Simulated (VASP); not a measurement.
# MgSc in VASP: a series of runs, part 2 of 2

VASP 6.6.1.

## (3) Single point, PBEsol

This run uses another cell than the first one.

INCAR

```
PREC = Accurate ; ENCUT = 520
EDIFF = 1E-6 ; ISMEAR = 1
SIGMA = 0.2 ; LREAL = F
LASPH = T ; NELM = 100
ALGO = Normal ; ISIF = 2
LWAVE = F ; LCHARG = F
LDIPOL = T ; IDIPOL = 3
DIPOL = 0.5 0.5 0.234 ; GGA = PS
NBANDS = 14
```

KPOINTS

```
Automatic mesh
0
Gamma
  10 10 1
```

POSCAR

```
MgSc
1.0
    3.0907896457      0.0000000000      0.0000000000
    0.0000000000      3.0907896457      0.0000000000
    0.0000000000      0.0000000000     28.4434864415
Mg Sc
1 1
Direct
    0.0000000000      0.0000000000      0.1961753049
    0.5000000000      0.5000000000      0.2721828912
```

Potentials or basis: VASP PAW PBE potentials, release 64 (Mg, Sc_sv).

Command:

```sh
cat potpaw_PBE.64/Mg/POTCAR potpaw_PBE.64/Sc_sv/POTCAR > POTCAR
mpirun -np 1 vasp_std > vasp.out
```

OUTCAR:

```text
PREC = Accurate
   ENCUT = 520
   EDIFF = 1E-6
   ISMEAR = 1
   LREAL = F
   LASPH = T
   NELM = 100
   ISIF = 2
   GGA = PS

 ion  position               nearest neighbor table
   1  0.000  0.000  0.196-   2 3.07   2 3.07   2 3.07   2 3.07
   2  0.500  0.500  0.272-   1 3.07   1 3.07   1 3.07   1 3.07

  LATTYP: Found a simple tetragonal cell.
 ALAT       =     3.0907896457
 C/A-ratio  =     9.2026600649

  Lattice vectors:

 A1 = (   3.0907896457,   0.0000000000,   0.0000000000)
 A2 = (   0.0000000000,   3.0907896457,   0.0000000000)
 A3 = (   0.0000000000,   0.0000000000,  28.4434864415)

Analysis of symmetry for initial positions (statically):
=====================================================================
 Subroutine PRICEL returns:
 Original cell was already a primitive cell.

 Routine SETGRP: Setting up the symmetry group for a
 simple tetragonal supercell.

 Subroutine GETGRP returns: Found  8 space group operations
 (whereof  8 operations were pure point group operations)
 out of a pool of 16 trial point group operations.

The static configuration has the point symmetry C_4v.

Analysis of symmetry for dynamics (positions and initial velocities):
=====================================================================
 Subroutine PRICEL returns:
 Original cell was already a primitive cell.

 Routine SETGRP: Setting up the symmetry group for a
 simple tetragonal supercell.

 Subroutine GETGRP returns: Found  8 space group operations
 (whereof  8 operations were pure point group operations)
 out of a pool of 16 trial point group operations.

The dynamic configuration has the point symmetry C_4v.

 Subroutine INISYM returns: Found  8 space group operations
 (whereof  8 operations are pure point group operations),
 and found     1 'primitive' translations

----------------------------------------------------------------------------------------

                                     Primitive cell

  volume of cell :     271.7201

  direct lattice vectors                    reciprocal lattice vectors
     3.090789646  0.000000000  0.000000000     0.323541915  0.000000000  0.000000000
     0.000000000  3.090789646  0.000000000     0.000000000  0.323541915  0.000000000
     0.000000000  0.000000000 28.443486441     0.000000000  0.000000000  0.035157434

  length of vectors
     3.090789646  3.090789646 28.443486441     0.323541915  0.323541915  0.035157434

  position of ions in fractional coordinates (direct lattice)
     0.000000000  0.000000000  0.196175305
     0.500000000  0.500000000  0.272182891

  ion indices of the primitive-cell ions
   primitive index   ion index
                 1           1
                 2           2

----------------------------------------------------------------------------------------

 KPOINTS: Automatic mesh

Automatic generation of k-mesh.
 Grid dimensions read from file:
 generate k-points for:   10   10    1

 Generating k-lattice:

  Cartesian coordinates                     Fractional coordinates (reciprocal lattice)
     0.032354191  0.000000000  0.000000000     0.100000000  0.000000000  0.000000000
     0.000000000  0.032354191  0.000000000     0.000000000  0.100000000  0.000000000
     0.000000000  0.000000000  0.035157434     0.000000000  0.000000000  1.000000000

  Length of vectors
     0.032354191  0.032354191  0.035157434
[... 41 lines left out ...]
   PREC   = accura    normal or accurate (medium, high low for compatibility)
   ISTART =      0    job   : 0-new  1-cont  2-samecut
   ICHARG =      2    charge: 1-file 2-atom 10-const
   ISPIN  =      1    spin polarized calculation?
   LNONCOLLINEAR =      F non collinear calculations
   LSORBIT =      F    spin-orbit coupling
   LASPH  =      T    aspherical Exc in radial PAW
   ENCUT  =  520.0 eV  38.22 Ry    6.18 a.u.   5.75  5.75 52.89*2*pi/ulx,y,z
   NELM   =    100;   NELMIN=  2; NELMDL= -5     # of ELM steps
   EDIFF  = 0.1E-05   stopping-criterion for ELM
   LREAL  =      F    real-space projection
   EDIFFG = 0.1E-04   stopping-criterion for IOM
   NSW    =      0    number of steps for IOM
   IBRION =     -1    ionic relax: 0-MD 1-quasi-New 2-CG
   NFREE  =      0    steps in history (QN), initial steepest desc. (CG)
   ISIF   =      2    stress and relaxation
   ISYM   =      2    0-nonsym 1-usesym 2-fastsym
   POTIM  = 0.5000    time-step for ionic-motion
   TEBEG  =    0.0;   TEEND  =   0.0 temperature during run
   PSTRESS=    0.0 pullay stress
   NELECT =      13.0000    total number of electrons
   NUPDOWN=      -1.0000    fix difference up-down
   EMIN   =  10.00;   EMAX   =-10.00  energy-range for DOS
   EFERMI =   0.00;   METHOD = LEGACY
   ISMEAR =     1;   SIGMA  =   0.20  broadening in eV -4-tet -1-fermi 0-gaus
   EFERMI_NEDOS =   21; number of points for ismear=-14 and -15
   IALGO  =     38    algorithm
   IMIX   =      4    mixing-type and parameters
     AMIX     =   0.40;   BMIX     =  1.00
     AMIX_MAG =   1.60;   BMIX_MAG =  1.00
  volume/ion in A,a.u.               =     135.86       916.83
  Fermi-wavevector in a.u.,A,eV,Ry     =   0.594313  1.123089  4.805689  0.353208
  Thomas-Fermi vector in A             =   1.643848
   LORBIT       =      0    0 simple, 1 ext, 2 COOP (PROOUT), +10 PAW based schemes
   GGA     = PS    functional components
   LHFCALC =     F    Hartree Fock is set to
   AEXX    =    0.0000 exact exchange contribution
   IVDW    =     0    specifies the selected vdW correction
   LEPSILON=     F    determine dielectric tensor
   LRPA    =     F    only Hartree local field effects (RPA)
 non-spin polarized calculation
 Methfessel and Paxton  Order N= 1 SIGMA  =   0.20
  energy-cutoff  :      520.00
  volume of cell :      271.72
 maximum number of plane-waves:      7356
 NGX is ok and might be reduce to    24
   NGX = 11   NGY = 11   NGZ =105

 dipolmoment           0.000000      0.000000     -0.042532 electrons x Angstroem

 number of electron      12.9999997 magnetization

 dipolmoment           0.000000      0.000000      0.012270 electrons x Angstroem

 Free energy of the ion-electron system (eV)
  ---------------------------------------------------
  ext. energy  EPLUGINS =         0.00000000
  ---------------------------------------------------
  free energy    TOTEN  =        -6.92666649 eV

  energy without entropy =       -6.92167110  energy(sigma->0) =       -6.92500136

 E-fermi :  -2.0996     XC(G=0):  -2.2152

 val. band max:       -2.0996757570   @ k =   0.5000   0.5000   0.0000
 cond. band min:      -2.0974700401   @ k =   0.0000   0.0000   0.0000
 fundamental gap:      0.0022057170
 Fermi energy:        -2.0996163944

 k-point     1 :       0.0000    0.0000    0.0000
  band No.  band energies     occupation
      1     -51.7190      2.00000
      2     -30.5557      2.00000
      3     -30.2106      2.00000
      4     -30.2106      2.00000
      5      -7.4534      2.00000
      6      -4.7974      2.00000
      7      -2.2655      1.99435
      8      -2.0975      0.98184
      9      -1.5735     -0.00127
     10       0.3572     -0.00000
     11       0.3572     -0.00000
     12       0.9140     -0.00000
     13       1.1127     -0.00000
     14       1.3137     -0.00000
[... 326 lines left out ...]
      1     -51.6422      2.00000
      2     -30.5177      2.00000
      3     -30.5177      2.00000
      4     -30.4769      2.00000
      5      -3.4719      2.00000
      6      -2.0997      1.00050
      7      -2.0997      1.00050
      8      -0.6542     -0.00000
      9       0.6554     -0.00000
     10       0.6554     -0.00000
     11       2.1082      0.00000
     12       2.4053      0.00000
     13       2.4572      0.00000
     14       3.1552      0.00000

------------------------ aborting loop because EDIFF is reached ----------------------------------------

 vacuum level on the upper side and lower side of the slab       (xc-potential included)         0.108        -0.121

  FORCE on cell =-STRESS in cart. coord.  units (eV):
  Direction    XX          YY          ZZ          XY          YZ          ZX
  --------------------------------------------------------------------------------------
  -------------------------------------------------------------------------------------
  Total        0.0017872      0.0017872     -0.0009007      0.0000000     -0.0000000      0.0000000
  in kB        0.0105383      0.0105383     -0.0053111      0.0000000     -0.0000000      0.0000000
  external PRESSURE =       0.0052552 kB  Pullay stress =       0.0000000 kB

 VOLUME and BASIS-vectors are now :
 -----------------------------------------------------------------------------
  energy-cutoff  :      520.00
  volume of cell :      271.72
      direct lattice vectors                 reciprocal lattice vectors
     3.090789646  0.000000000  0.000000000     0.323541915  0.000000000  0.000000000
     0.000000000  3.090789646  0.000000000     0.000000000  0.323541915  0.000000000
     0.000000000  0.000000000 28.443486441     0.000000000  0.000000000  0.035157434

 POSITION                                       TOTAL-FORCE (eV/Angst)
 -----------------------------------------------------------------------------------
      0.00000      0.00000      5.57991         0.000000      0.000000     -0.005102
      1.54539      1.54539      7.74183         0.000000      0.000000      0.005102
 -----------------------------------------------------------------------------------
    total drift:                                0.000000     -0.000000     -0.000182

  FREE ENERGIE OF THE ION-ELECTRON SYSTEM (eV)
  ---------------------------------------------------
  free  energy   TOTEN  =        -6.9266664943 eV

  energy  without entropy=       -6.9216710981  energy(sigma->0) =       -6.92500136

 vacuum level on the upper side and lower side of the slab         1.296         1.065
```

Wall time 75 s (1 thread of Intel Xeon 6975P-C (Granite Rapids), shared host); peak memory 0.35 GiB.

What came out:

| Item | Value |
| --- | --- |
| Free energy | -6.9267 eV |
| Largest force | 0.005 eV/Å |
| Band gap on the k mesh | zero (an odd number of electrons leaves a band half filled) |

Forces in eV/Å, atoms in the order of the input:
```
Mg   0.000  0.000 -0.005
Sc   0.000  0.000  0.005
```

Caveat: the PAW data sets were made with another functional, which shifts forces and pressure a little.

## (4) Single point, PBEsol

This run uses another cell than the first one.

INCAR

```
PREC     = Accurate       # precision mode
ENCUT    = 520            # plane-wave cutoff, eV
EDIFF    = 1E-6           # SCF threshold, eV
ISMEAR   = 1              # smearing method
SIGMA    = 0.2            # smearing width, eV
LREAL    = F              # projectors in reciprocal space
LASPH    = T              # aspherical terms in the spheres
NELM     = 100            # most SCF steps
ALGO     = Normal         # electronic algorithm
ISIF     = 2              # what is computed and relaxed
LWAVE    = F              # write WAVECAR
LCHARG   = F              # write CHGCAR
LDIPOL   = T            
IDIPOL   = 3            
DIPOL    = 0.5 0.5 0.234
GGA      = PS             # functional
NBANDS   = 14             # bands
```

KPOINTS is that of step 3.

POSCAR

```
MgSc
1.0
    3.0928108967      0.0000000000      0.0000000000
    0.0000000000      3.0928108967      0.0000000000
    0.0000000000      0.0000000000     28.4434864415
Mg Sc
1 1
Direct
    0.0000000000      0.0000000000      0.1962343003
    0.5000000000      0.5000000000      0.2721238958
```

Command:

```sh
cat potpaw_PBE.64/Mg/POTCAR potpaw_PBE.64/Sc_sv/POTCAR > POTCAR
mpirun -np 1 vasp_std > vasp.out
```

It took 67 s on 1 thread of Intel Xeon 6975P-C (Granite Rapids), shared host; peak memory 0.35 GiB.

Results (log left out):

| Quantity | Value |
| --- | --- |
| Free energy | -6.9267 eV |
| Largest force | 0.009 eV/Å |
| Band gap on the k mesh | zero (an odd number of electrons leaves a band half filled) |

Forces in eV/Å, atoms in the order of the input:
```
Mg   0.000  0.000 -0.009
Sc   0.000  0.000  0.009
```

Levels at points of the mesh, in eV from the Fermi level:
```
           k point  band 5  band 6  band 7  band 8  band 9  band 10
(0.00, 0.00, 0.00)   -5.35   -2.69   -0.16    0.00    0.53     2.45
(0.50, 0.00, 0.00)   -2.00   -1.75    0.08    0.20    1.67     2.03
(0.50, 0.50, 0.00)   -1.37    0.00    0.00    1.44    2.75     2.75
```

Caveat: the PAW data sets were made with another functional, which shifts forces and pressure a little.

## (5) The runs side by side

| cell | k mesh | smearing | gap on the mesh (eV) | largest force (eV/Å) |
| --- | --- | --- | --- | --- |
| a = 3.283, b = 3.283, c = 13.322 Å, 2 atoms | 6 × 6 × 1 | gaussian 0.1 eV | none | 0.64 |
| a = 3.091, b = 3.091, c = 28.443 Å, 2 atoms | 10 × 10 × 1 | methfessel-paxton 0.2 eV | none | 0.01 |
| a = 3.093, b = 3.093, c = 28.443 Å, 2 atoms | 10 × 10 × 1 | methfessel-paxton 0.2 eV | none | 0.01 |

Alike in all rows: task single point; level PBEsol; potentials or basis VASP PAW PBE potentials, release 64 (Mg, Sc_sv); no spin polarisation; cutoff (eV) 520.

Caveats: the PAW data sets were made with another functional, which shifts forces and pressure a little.

Total energies depend on the potentials used, so only differences within one code and one set of settings carry meaning.
